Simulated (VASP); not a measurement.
Output of a VASP run:

### OSZICAR
```
...
DAV:  14    -0.422022467476E+02    0.80718E-06   -0.40562E-08   529   0.211E-03    0.210E-02
DAV:  15    -0.422022469372E+02   -0.18954E-06   -0.87847E-09   497   0.852E-04    0.225E-02
DAV:  16    -0.422022470042E+02   -0.67029E-07   -0.22720E-09   496   0.493E-04
   3 F= -.42202247E+02 E0= -.42202247E+02  d E =-.455258E-01
       N       E                     dE             d eps       ncg     rms          rms(c)
DAV:   1    -0.422567967966E+02   -0.54550E-01   -0.24874E+00   959   0.117E+01    0.145E+00
DAV:   2    -0.422272284592E+02    0.29568E-01   -0.16182E-01  1145   0.417E+00    0.759E-01
DAV:   3    -0.422149377566E+02    0.12291E-01   -0.26814E-02  1263   0.151E+00    0.417E-01
DAV:   4    -0.422133628626E+02    0.15749E-02   -0.56773E-03  1203   0.986E-01    0.142E-01
DAV:   5    -0.422134979651E+02   -0.13510E-03   -0.22522E-03  1092   0.500E-01    0.708E-02
DAV:   6    -0.422132296876E+02    0.26828E-03   -0.12803E-03   995   0.357E-01    0.470E-02
DAV:   7    -0.422135043874E+02   -0.27470E-03   -0.44246E-04   983   0.197E-01    0.618E-03
DAV:   8    -0.422134895995E+02    0.14788E-04   -0.33170E-05  1147   0.589E-02    0.718E-03
DAV:   9    -0.422135076546E+02   -0.18055E-04   -0.32105E-06  1062   0.190E-02    0.509E-03
DAV:  10    -0.422134917353E+02    0.15919E-04   -0.14181E-06  1119   0.128E-02    0.158E-03
DAV:  11    -0.422135081937E+02   -0.16458E-04   -0.11111E-06  1005   0.122E-02    0.459E-04
DAV:  12    -0.422135055934E+02    0.26004E-05   -0.83776E-08   783   0.298E-03    0.242E-04
DAV:  13    -0.422135068241E+02   -0.12307E-05   -0.15106E-08   541   0.133E-03    0.122E-04
DAV:  14    -0.422135056416E+02    0.11824E-05   -0.95315E-09   506   0.101E-03    0.477E-05
DAV:  15    -0.422135060537E+02   -0.41204E-06   -0.13417E-09   491   0.423E-04    0.356E-05
DAV:  16    -0.422135060601E+02   -0.64401E-08   -0.35891E-10   491   0.206E-04
   4 F= -.42213506E+02 E0= -.42213506E+02  d E =-.112591E-01
       N       E                     dE             d eps       ncg     rms          rms(c)
DAV:   1    -0.422235334260E+02   -0.10027E-01   -0.51409E-01   960   0.529E+00    0.668E-01
DAV:   2    -0.422175108571E+02    0.60226E-02   -0.33079E-02  1135   0.205E+00    0.343E-01
DAV:   3    -0.422149830036E+02    0.25279E-02   -0.54466E-03  1346   0.795E-01    0.187E-01
DAV:   4    -0.422146392461E+02    0.34376E-03   -0.12354E-03  1328   0.465E-01    0.588E-02
DAV:   5    -0.422147055342E+02   -0.66288E-04   -0.56017E-04  1191   0.246E-01    0.251E-02
DAV:   6    -0.422146359830E+02    0.69551E-04   -0.26204E-04  1036   0.161E-01    0.177E-02
DAV:   7    -0.422146895662E+02   -0.53583E-04   -0.55834E-05   986   0.675E-02    0.279E-03
DAV:   8    -0.422146805954E+02    0.89709E-05   -0.68261E-06  1105   0.264E-02    0.331E-03
DAV:   9    -0.422146883373E+02   -0.77419E-05   -0.85105E-07  1058   0.952E-03    0.239E-03
DAV:  10    -0.422146817036E+02    0.66337E-05   -0.25703E-07  1118   0.522E-03    0.552E-04
DAV:  11    -0.422146879776E+02   -0.62740E-05   -0.16244E-07   823   0.476E-03    0.211E-04
DAV:  12    -0.422146870173E+02    0.96033E-06   -0.14058E-08   504   0.141E-03    0.123E-04
DAV:  13    -0.422146873768E+02   -0.35951E-06   -0.27297E-09   497   0.630E-04    0.755E-05
DAV:  14    -0.422146870108E+02    0.36596E-06   -0.13344E-09   495   0.421E-04    0.315E-05
DAV:  15    -0.422146871163E+02   -0.10545E-06   -0.37617E-10   494   0.216E-04    0.375E-05
DAV:  16    -0.422146870411E+02    0.75169E-07   -0.12049E-10   494   0.124E-04
   5 F= -.42214687E+02 E0= -.42214687E+02  d E =-.124400E-01
```

OUTCAR:
```
------------------------ aborting loop because EDIFF is reached ----------------------------------------
  FORCE on cell =-STRESS in cart. coord.  units (eV):
  Direction    XX          YY          ZZ          XY          YZ          ZX
  --------------------------------------------------------------------------------------
  Total        0.5414813      0.5414814      0.5342270      0.0000000      0.0000000      0.0000000
  in kB       12.6649799     12.6649828     12.4953054      0.0000000      0.0000000      0.0000000
  external PRESSURE =      12.6084227 kB  Pullay stress =       0.0000000 kB
  volume of cell :       68.50
      direct lattice vectors                 reciprocal lattice vectors
     1.827795966 -3.165835841 -0.000000000     0.273553509 -0.157936174  0.000000000
     1.827795966  3.165835841  0.000000000     0.273553509  0.157936174 -0.000000000
    -0.000000000  0.000000000  5.918932951    -0.000000000 -0.000000000  0.168949371
 POSITION                                       TOTAL-FORCE (eV/Angst)
 -----------------------------------------------------------------------------------
     -0.00000      0.00000      0.00000         0.000000      0.000000      0.000000
      1.82780      1.05528      1.46227         0.000000      0.000000     -0.008471
      1.82780     -1.05528      4.45666        -0.000000     -0.000000      0.008471
 -----------------------------------------------------------------------------------
    total drift:                                0.000000     -0.000000      0.000000
  FREE ENERGIE OF THE ION-ELECTRON SYSTEM (eV)
  ---------------------------------------------------
  free  energy   TOTEN  =       -42.2146870411 eV

  energy  without entropy=      -42.2146870411  energy(sigma->0) =      -42.21468704

 reached required accuracy - stopping structural energy minimisation
```
(Selected blocks of OUTCAR.)

POSCAR:
```
SnS2
1
    1.7979552870    -3.1141501820     0.0000000000
    1.7979552870     3.1141501820     0.0000000000
    0.0000000000     0.0000000000     6.1170367055
Sn S
1 2
Direct
  0.0000000000   0.0000000000   0.0000000000
  0.3333330000   0.6666670000   0.2342000724
  0.6666670000   0.3333330000   0.7657999276
```

### Question
Reconstruct the remaining input files.

### Answer
This is not unique; one that fits is the input of the run itself, r2SCAN meta-GGA, plane waves, VASP's PBE PAW potentials (set 64).

File KPOINTS:
```
Regular mesh
0
gamma
  7 7 4
```

**INCAR**
```
# general
SYSTEM =SnS2
PREC   =Accurate
ENCUT  =520
LREAL  =.FALSE.
LASPH  =.TRUE.   # aspherical one-centre terms

# electronic loop
EDIFF  =1E-7
NELM   =100   # most electronic steps
ALGO   =Normal
LMAXMIX=4   # l cut-off of mixed one-centre charges
LMIXTAU=.TRUE.

# smearing
ISMEAR =0   # Gaussian
SIGMA  =0.05

# functional
METAGGA=R2SCAN

# ions
IBRION =2   # conjugate gradients
NSW    =30
ISIF   =4   # ions and shape, fixed volume
EDIFFG =-0.01   # ionic stop

# output
LWAVE  =.FALSE.
LCHARG =.FALSE.
```

POTCAR, in this order: Sn_d S (PBE.64 set). Program: vasp_std.

The compound is SnS2 in the 1T layered structure. This cell is one point of a volume scan, at 0.94 of the reference volume. Symmetry was kept, so distortions that lower it aren't found.
